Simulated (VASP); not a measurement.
All values below come from r2SCAN meta-GGA, VASP's PBE PAW potentials (set 64) (plane waves; VASP).

VASP ran on this input.

**KPOINTS**
```
Automatic mesh
0
Gamma
8 8 8
0 0 0
```

POSCAR:
```
MgSe
1
    0.0000000000     2.7325550488     2.7325550488
    2.7325550488     0.0000000000     2.7325550488
    2.7325550488     2.7325550488     0.0000000000
Mg Se
1 1
Direct
  0.0000000000   1.0000000000   0.0000000000
  0.5000000000   0.5000000000   0.5000000000
```

INCAR:
```
# general
SYSTEM =MgSe
PREC   =Accurate
ENCUT  =520
LREAL  =F
LASPH  =T

# electronic loop
EDIFF  =1E-7
NELM   =100
ALGO   =Normal
LMAXMIX=4
LMIXTAU=T

# smearing
ISMEAR =0
SIGMA  =0.05

# functional
METAGGA=R2SCAN

# ions
ISIF   =2

# output
LWAVE  =F
LCHARG =F
```

POTCAR, in this order: Mg Se (PBE.64 set). Program: vasp_std.

Output of the run:

File OSZICAR:
```
       N       E                     dE             d eps       ncg     rms          rms(c)
DAV:   1     0.113648737273E+02    0.11365E+02   -0.37494E+03   472   0.830E+02
DAV:   2    -0.216522586151E+02   -0.33017E+02   -0.30778E+02   592   0.105E+02
DAV:   3    -0.227255109054E+02   -0.10733E+01   -0.10733E+01   592   0.263E+01
DAV:   4    -0.227289602421E+02   -0.34493E-02   -0.34493E-02   696   0.167E+00
DAV:   5    -0.227289659930E+02   -0.57509E-05   -0.57508E-05   616   0.491E-02    0.340E+00
DAV:   6    -0.213473494474E+02    0.13816E+01   -0.10106E+00   552   0.692E+00    0.252E+00
DAV:   7    -0.211604531681E+02    0.18690E+00   -0.43406E-01   464   0.368E+00    0.777E-01
DAV:   8    -0.213301743748E+02   -0.16972E+00   -0.24695E-01   512   0.414E+00    0.644E-01
DAV:   9    -0.213176450191E+02    0.12529E-01   -0.52913E-02   480   0.228E+00    0.157E-01
DAV:  10    -0.213164066616E+02    0.12384E-02   -0.20685E-04   704   0.164E-01    0.162E-01
DAV:  11    -0.213745959580E+02   -0.58189E-01   -0.21235E-02   480   0.138E+00    0.133E-01
DAV:  12    -0.213785737815E+02   -0.39778E-02   -0.41898E-03   576   0.837E-01    0.114E-01
DAV:  13    -0.213797650707E+02   -0.11913E-02   -0.82243E-04   464   0.265E-01    0.143E-01
DAV:  14    -0.213797917073E+02   -0.26637E-04   -0.42538E-04   472   0.166E-01    0.138E-01
DAV:  15    -0.213798292793E+02   -0.37572E-04   -0.18831E-05   552   0.490E-02    0.131E-01
DAV:  16    -0.213798340752E+02   -0.47959E-05   -0.47796E-07   616   0.103E-02    0.124E-01
DAV:  17    -0.213798749345E+02   -0.40859E-04   -0.13194E-05   480   0.526E-02    0.910E-02
DAV:  18    -0.213798798394E+02   -0.49049E-05   -0.27806E-06   512   0.234E-02    0.790E-02
DAV:  19    -0.213798975892E+02   -0.17750E-04   -0.95537E-06   480   0.438E-02    0.500E-02
DAV:  20    -0.213799064377E+02   -0.88484E-05   -0.12460E-05   560   0.389E-02    0.192E-02
DAV:  21    -0.213799094025E+02   -0.29648E-05   -0.23351E-06   488   0.169E-02    0.709E-03
DAV:  22    -0.213799102858E+02   -0.88326E-06   -0.25376E-07   512   0.687E-03    0.524E-03
DAV:  23    -0.213799110608E+02   -0.77504E-06   -0.83558E-07   480   0.918E-03    0.257E-03
DAV:  24    -0.213799110929E+02   -0.32027E-07   -0.98925E-08   480   0.477E-03
   1 F= -.21379911E+02 E0= -.21379911E+02  d E =-.334791E-13
```

OUTCAR:
```
------------------------ aborting loop because EDIFF is reached ----------------------------------------
  FORCE on cell =-STRESS in cart. coord.  units (eV):
  Direction    XX          YY          ZZ          XY          YZ          ZX
  --------------------------------------------------------------------------------------
  Total       -0.0092460     -0.0092460     -0.0092460      0.0000000      0.0000000      0.0000000
  in kB       -0.3630180     -0.3630180     -0.3630180      0.0000000      0.0000000      0.0000000
  external PRESSURE =      -0.3630180 kB  Pullay stress =       0.0000000 kB
  volume of cell :       40.81
      direct lattice vectors                 reciprocal lattice vectors
     0.000000000  2.732555049  2.732555049    -0.182978930  0.182978930  0.182978930
     2.732555049  0.000000000  2.732555049     0.182978930 -0.182978930  0.182978930
     2.732555049  2.732555049  0.000000000     0.182978930  0.182978930 -0.182978930
 POSITION                                       TOTAL-FORCE (eV/Angst)
 -----------------------------------------------------------------------------------
      0.00000      0.00000      0.00000        -0.000000      0.000000     -0.000000
      2.73256      2.73256      2.73256         0.000000     -0.000000      0.000000
 -----------------------------------------------------------------------------------
    total drift:                               -0.000000     -0.000000      0.000000
  FREE ENERGIE OF THE ION-ELECTRON SYSTEM (eV)
  ---------------------------------------------------
  free  energy   TOTEN  =       -21.3799110929 eV

  energy  without entropy=      -21.3799110929  energy(sigma->0) =      -21.37991109
```
(Selected blocks of OUTCAR.)

File OUTCAR:
```
 val. band max:        2.9042640724   @ k =   0.0000   0.0000   0.0000

 cond. band min:       5.3514830958   @ k =   0.5000   0.5000   0.0000


 Fermi energy:         3.1404841664

 k-point     1 :       0.0000    0.0000    0.0000
  band No.  band energies     occupation
      1     -10.4395      2.00000
      2       2.9043      2.00000
      3       2.9043      2.00000
      4       2.9043      2.00000
      5       6.3434      0.00000
      6      10.9322      0.00000
      7      10.9322      0.00000
      8      10.9322      0.00000

 k-point     2 :       0.1250    0.0000    0.0000
  band No.  band energies     occupation
      1     -10.3036      2.00000
      2       1.7623      2.00000
      3       2.8012      2.00000
      4       2.8012      2.00000
      5       7.2374      0.00000
      6      10.6545      0.00000
      7      11.1666      0.00000
      8      11.1666      0.00000

 k-point     3 :       0.2500    0.0000    0.0000
  band No.  band energies     occupation
      1      -9.9402      2.00000
      2      -0.0478      2.00000
      3       2.5765      2.00000
      4       2.5765      2.00000
      5       7.7592      0.00000
      6      10.5993      0.00000
      7      10.5994      0.00000
      8      11.4343      0.00000

 k-point     4 :       0.3750    0.0000    0.0000
  band No.  band energies     occupation
      1      -9.5076      2.00000
      2      -1.4734      2.00000
      3       2.3788      2.00000
      4       2.3788      2.00000
      5       7.5402      0.00000
      6       9.8674      0.00000
      7       9.8674      0.00000
      8      12.5523      0.00000

 k-point     5 :       0.5000    0.0000    0.0000
  band No.  band energies     occupation
      1      -9.2989      2.00000
      2      -2.0276      2.00000
      3       2.3032      2.00000
      4       2.3032      2.00000
      5       7.4173      0.00000
      6       9.6062      0.00000
      7       9.6062      0.00000
...
```

The compound is MgSe in the rock salt structure. It was relaxed first.
